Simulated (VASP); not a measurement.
# Cu5C2 in VASP: further runs

Aim: see how the results for Cu5C2 move with the level of theory and the settings. Levels: LDA, PBE, PBE+D3(BJ), PBE+D4, PBE+TS. Tasks: single point.

Program: VASP 6.6.1. These are calculated values, not measurements. Logs are shortened: lines on timing, memory, paths and dates and some standing lists are left out, and cuts for length are marked.

## Step 1: The slab as given

The cell holds a slab with vacuum, 7 atoms: a = 2.556 Å, b = 2.556 Å, c = 24.598 Å, α = 90.00°, β = 90.00°, γ = 120.00°.

The cell was built by a generator and needn't be a form met in nature.

## Step 2: Single point, LDA

INCAR

```
SYSTEM = Cu5C2
PREC     = Accurate       ! precision mode
ENCUT    = 520            ! plane-wave cutoff, eV
EDIFF    = 1E-7           ! SCF threshold, eV
ISMEAR   = -1             ! smearing method
SIGMA    = 0.05           ! smearing width, eV
LREAL    = .FALSE.        ! projectors in reciprocal space
LASPH    = .TRUE.         ! aspherical terms in the spheres
NELM     = 60             ! most SCF steps
ALGO     = Normal         ! electronic algorithm
ISIF     = 2              ! what is computed and relaxed
LWAVE    = .FALSE.        ! write WAVECAR
LCHARG   = .TRUE.         ! write CHGCAR
GGA      = CA             ! functional
LELF     = .TRUE.         ! ELF
LVHAR    = .TRUE.       
LVACPOTAV= .TRUE.
```

KPOINTS

```
regular mesh
0
G
  12 12 1
  0 0 0
```

POSCAR

```
Cu5C2
1.0
    2.5560000000      0.0000000000      0.0000000000
   -1.2780000000      2.2135609321      0.0000000000
    0.0000000000      0.0000000000     24.5980000000
Cu C
5 2
Direct
    0.0000000000      0.0000000000      0.2642491259
    0.3333333333      0.6666666667      0.3490934222
    0.6666666667      0.3333333333      0.4339377185
    0.0000000000      0.0000000000      0.5187820148
    0.3333333333      0.6666666667      0.6036263111
    0.3333333333      0.6666666667      0.7357508741
    0.6666666667      0.3333333333      0.7357508741
```

Potentials or basis: VASP PAW LDA potentials, release 64 (Cu, C).

Started as:

```
> cat potpaw_LDA.64/Cu/POTCAR potpaw_LDA.64/C/POTCAR > POTCAR
> mpirun -np 1 vasp_std > vasp.out
```

OUTCAR:

```text
SYSTEM = Cu5C2
   PREC = Accurate
   ENCUT = 520
   EDIFF = 1E-7
   ISMEAR = -1
   LREAL = .FALSE.
   LASPH = .TRUE.
   NELM = 60
   ISIF = 2
   GGA = CA

 ion  position               nearest neighbor table
   1  0.000  0.000  0.264-   2 2.56   2 2.56   2 2.56
   2  0.333  0.667  0.349-   1 2.56   3 2.56   3 2.56   1 2.56   1 2.56   3 2.56
   3  0.667  0.333  0.434-   2 2.56   4 2.56   2 2.56   4 2.56   4 2.56   2 2.56
   4  0.000  0.000  0.519-   5 2.56   3 2.56   5 2.56   3 2.56   5 2.56   3 2.56
   5  0.333  0.667  0.604-   4 2.56   4 2.56   4 2.56
   6  0.333  0.667  0.736-   7 1.48   7 1.48   7 1.48
   7  0.667  0.333  0.736-   6 1.48   6 1.48   6 1.48

  LATTYP: Found a hexagonal cell.
 ALAT       =     2.5560000000
 C/A-ratio  =     9.6236306729

  Lattice vectors:

 A1 = (   2.5560000000,   0.0000000000,   0.0000000000)
 A2 = (  -1.2780000000,   2.2135609321,   0.0000000000)
 A3 = (   0.0000000000,   0.0000000000,  24.5980000000)

Analysis of symmetry for initial positions (statically):
=====================================================================
 Subroutine PRICEL returns:
 Original cell was already a primitive cell.

 Routine SETGRP: Setting up the symmetry group for a
 hexagonal supercell.

 Subroutine GETGRP returns: Found  6 space group operations
 (whereof  6 operations were pure point group operations)
 out of a pool of 24 trial point group operations.

The static configuration has the point symmetry C_3v.

Analysis of symmetry for dynamics (positions and initial velocities):
=====================================================================
 Subroutine PRICEL returns:
 Original cell was already a primitive cell.

 Routine SETGRP: Setting up the symmetry group for a
 hexagonal supercell.

 Subroutine GETGRP returns: Found  6 space group operations
 (whereof  6 operations were pure point group operations)
 out of a pool of 24 trial point group operations.

The dynamic configuration has the point symmetry C_3v.

 Subroutine INISYM returns: Found  6 space group operations
 (whereof  6 operations are pure point group operations),
 and found     1 'primitive' translations

[... 96 lines left out ...]
   ENCUT  =  520.0 eV  38.22 Ry    6.18 a.u.   4.75  4.75 45.74*2*pi/ulx,y,z
   NELM   =     60;   NELMIN=  2; NELMDL= -5     # of ELM steps
   EDIFF  = 0.1E-06   stopping-criterion for ELM
   LREAL  =      F    real-space projection
   EDIFFG = 0.1E-05   stopping-criterion for IOM
   NSW    =      0    number of steps for IOM
   IBRION =     -1    ionic relax: 0-MD 1-quasi-New 2-CG
   NFREE  =      0    steps in history (QN), initial steepest desc. (CG)
   ISIF   =      2    stress and relaxation
   ISYM   =      2    0-nonsym 1-usesym 2-fastsym
   POTIM  = 0.5000    time-step for ionic-motion
   TEBEG  =    0.0;   TEEND  =   0.0 temperature during run
   PSTRESS=    0.0 pullay stress
   NELECT =      63.0000    total number of electrons
   NUPDOWN=      -1.0000    fix difference up-down
   EMIN   =  10.00;   EMAX   =-10.00  energy-range for DOS
   EFERMI =   0.00;   METHOD = LEGACY
   ISMEAR =    -1;   SIGMA  =   0.05  broadening in eV -4-tet -1-fermi 0-gaus
   EFERMI_NEDOS =   21; number of points for ismear=-14 and -15
   IALGO  =     38    algorithm
   IMIX   =      4    mixing-type and parameters
     AMIX     =   0.40;   BMIX     =  1.00
     AMIX_MAG =   1.60;   BMIX_MAG =  1.00
  volume/ion in A,a.u.               =      19.88       134.17
  Fermi-wavevector in a.u.,A,eV,Ry     =   1.257007  2.375398 21.498105  1.580066
  Thomas-Fermi vector in A             =   2.390687
   LORBIT       =      0    0 simple, 1 ext, 2 COOP (PROOUT), +10 PAW based schemes
   GGA     = CA    functional components
   LHFCALC =     F    Hartree Fock is set to
   AEXX    =    0.0000 exact exchange contribution
   IVDW    =     0    specifies the selected vdW correction
   LEPSILON=     F    determine dielectric tensor
   LRPA    =     F    only Hartree local field effects (RPA)
 non-spin polarized calculation
  energy-cutoff  :      520.00
  volume of cell :      139.17
 maximum number of plane-waves:      3787
 NGX is ok and might be reduce to    20
   NGX =  9   NGY =  9   NGZ = 91

 number of electron      63.0000006 magnetization

 Free energy of the ion-electron system (eV)
  ---------------------------------------------------
  ext. energy  EPLUGINS =         0.00000000
  ---------------------------------------------------
  free energy    TOTEN  =       -42.09540265 eV

  energy without entropy =      -42.07938700  energy(sigma->0) =      -42.08739482

 E-fermi :   1.5007     XC(G=0):  -7.6697

 val. band max:        1.4587740083   @ k =   0.1667   0.1667   0.0000
 cond. band min:       1.5373589687   @ k =   0.2500   0.0833   0.0000
 fundamental gap:      0.0785849604
 Fermi energy:         1.5007030130

 k-point     1 :       0.0000    0.0000    0.0000
  band No.  band energies     occupation
      1     -17.0383      2.00000
      2      -7.4842      2.00000
      3      -6.6665      2.00000
      4      -5.7773      2.00000
      5      -5.1915      2.00000
      6      -4.0520      2.00000
[... 749 lines left out ...]
     36       5.8867      0.00000
     37       6.8646      0.00000

------------------------ aborting loop because EDIFF is reached ----------------------------------------

  FORCE on cell =-STRESS in cart. coord.  units (eV):
  Direction    XX          YY          ZZ          XY          YZ          ZX
  --------------------------------------------------------------------------------------
  -------------------------------------------------------------------------------------
  Total      -10.7331791    -10.7331791     -4.4781422      0.0000000      0.0000000      0.0000000
  in kB     -123.5625409   -123.5625409    -51.5532835      0.0000000      0.0000000      0.0000000
  external PRESSURE =     -99.5594551 kB  Pullay stress =       0.0000000 kB

 VOLUME and BASIS-vectors are now :
 -----------------------------------------------------------------------------
  energy-cutoff  :      520.00
  volume of cell :      139.17
      direct lattice vectors                 reciprocal lattice vectors
     2.556000000  0.000000000  0.000000000     0.391236307  0.225880387  0.000000000
    -1.278000000  2.213560932  0.000000000     0.000000000  0.451760774  0.000000000
     0.000000000  0.000000000 24.598000000     0.000000000  0.000000000  0.040653712

 POSITION                                       TOTAL-FORCE (eV/Angst)
 -----------------------------------------------------------------------------------
      0.00000      0.00000      6.50000         0.000000     -0.000000      0.493613
     -0.00000      1.47571      8.58700        -0.000000      0.000000      0.014298
      1.27800      0.73785     10.67400         0.000000     -0.000000      0.003808
      0.00000      0.00000     12.76100         0.000000     -0.000000      0.003051
     -0.00000      1.47571     14.84800        -0.000000      0.000000     -0.447981
     -0.00000      1.47571     18.09800         0.000000      0.000000     -0.053519
      1.27800      0.73785     18.09800        -0.000000     -0.000000     -0.013270
 -----------------------------------------------------------------------------------
    total drift:                                0.000001      0.000000     -0.000315

  FREE ENERGIE OF THE ION-ELECTRON SYSTEM (eV)
  ---------------------------------------------------
  free  energy   TOTEN  =       -42.0954026456 eV

  energy  without entropy=      -42.0793870034  energy(sigma->0) =      -42.08739482
```

stdout:

```text
POSCAR found type information on POSCAR CuC
 POSCAR found :  2 types and       7 ions
 scaLAPACK will be used
 LDA part: xc-table for (Slater(with rela. corr.)+CA(PZ))
 , standard interpolation
 POSCAR, INCAR and KPOINTS ok, starting setup
 FFT: planning ... GRIDC
 FFT: planning ... GRID_SOFT
 FFT: planning ... GRID
 WAVECAR not read
 entering main loop
```

Wall time 4.9 min (1 thread of Intel Xeon Platinum 8259CL at 2.50GHz (Skylake/Cascade Lake), shared host); peak memory 0.25 GiB.

What came out:

```yaml
Free_energy: -42.0954 eV
Largest_force: 0.494 eV/Å
Band_gap_on_the_k_mesh: none (metal or under the smearing width)
```

Forces on the atoms (eV/Å):
```
Cu   0.000  0.000  0.494
Cu   0.000  0.000  0.014
Cu   0.000  0.000  0.004
Cu   0.000  0.000  0.003
Cu   0.000  0.000 -0.448
C    0.000  0.000 -0.054
C    0.000  0.000 -0.013
```

Levels at points of the mesh, in eV from the Fermi level:
| k point | band 30 | band 31 | band 32 | band 33 | band 34 | band 35 |
| --- | --- | --- | --- | --- | --- | --- |
| (0.00, 0.00, 0.00) | -1.71 | -1.71 | -1.61 | -1.61 | -0.87 | -0.12 |
| (0.50, 0.00, 0.00) | -0.34 | 0.49 | 1.03 | 1.31 | 1.53 | 1.76 |

## Step 3: Single point, PBE

Edit INCAR of step 2 so:

```diff
@@ -13,3 +13,3 @@
 LCHARG   = .TRUE.         ! write CHGCAR
-GGA      = CA             ! functional
+GGA      = PE             ! functional
 LELF     = .TRUE.         ! ELF
```

KPOINTS is that of step 2.

POSCAR is that of step 2.

Potentials or basis: VASP PAW PBE potentials, release 64 (Cu, C).

Started as:

```
> cat potpaw_PBE.64/Cu/POTCAR potpaw_PBE.64/C/POTCAR > POTCAR
> mpirun -np 1 vasp_std > vasp.out
```

Run time: 4.2 min. Hardware: 1 thread of Intel Xeon Platinum 8259CL at 2.50GHz (Skylake/Cascade Lake), shared host; peak memory 0.29 GiB.

Results (log left out):

- Free energy: -35.9825 eV
- Largest force: 0.082 eV/Å
- Band gap on the k mesh: none (metal or under the smearing width)

Forces in eV/Å, atoms in the order of the input:
```
Cu   0.000  0.000  0.002
Cu   0.000  0.000  0.008
Cu   0.000  0.000  0.005
Cu   0.000  0.000  0.009
Cu   0.000  0.000 -0.082
C    0.000  0.000  0.013
C    0.000  0.000  0.044
```

Levels at points of the mesh, in eV from the Fermi level:
| k point | band 30 | band 31 | band 32 | band 33 | band 34 | band 35 |
| --- | --- | --- | --- | --- | --- | --- |
| (0.00, 0.00, 0.00) | -1.70 | -1.70 | -1.59 | -1.59 | -0.88 | -0.13 |
| (0.50, 0.00, 0.00) | -0.36 | 0.47 | 1.02 | 1.31 | 1.53 | 1.75 |

## Step 4: Single point, PBE+D3(BJ)

Edit INCAR of step 3 so:

```diff
@@ -14,2 +14,3 @@
 GGA      = PE             ! functional
+IVDW     = 12             ! dispersion correction
 LELF     = .TRUE.         ! ELF
```

KPOINTS is that of step 3.

POSCAR is that of step 3.

Started as:

```
> cat potpaw_PBE.64/Cu/POTCAR potpaw_PBE.64/C/POTCAR > POTCAR
> mpirun -np 1 vasp_std > vasp.out
```

Wall time 4.3 min (1 thread of Intel Xeon Platinum 8259CL at 2.50GHz (Skylake/Cascade Lake), shared host); peak memory 0.31 GiB.

The run converged. Its results:

```
Free energy                : -38.6467 eV
Largest force              : 0.163 eV/Å
Band gap on the k mesh     : none (metal or under the smearing width)
Dispersion energy per atom : -0.381 eV
```

Forces on the atoms (eV/Å):
```
Cu   0.000  0.000  0.163
Cu   0.000  0.000  0.101
Cu   0.000  0.000  0.009
Cu   0.000  0.000 -0.059
Cu   0.000  0.000 -0.146
C    0.000  0.000 -0.050
C    0.000  0.000 -0.018
```

Levels at points of the mesh, in eV from the Fermi level:
```csv
k point,band 29,band 30,band 31,band 32,band 33,band 34,band 35,band 36
"(0.00, 0.00, 0.00)",-1.91,-1.70,-1.70,-1.59,-1.59,-0.88,-0.13,3.91
"(0.50, 0.00, 0.00)",-1.35,-0.36,0.47,1.02,1.31,1.53,1.75,4.16
```

(Part 1 of 2 ends here.)
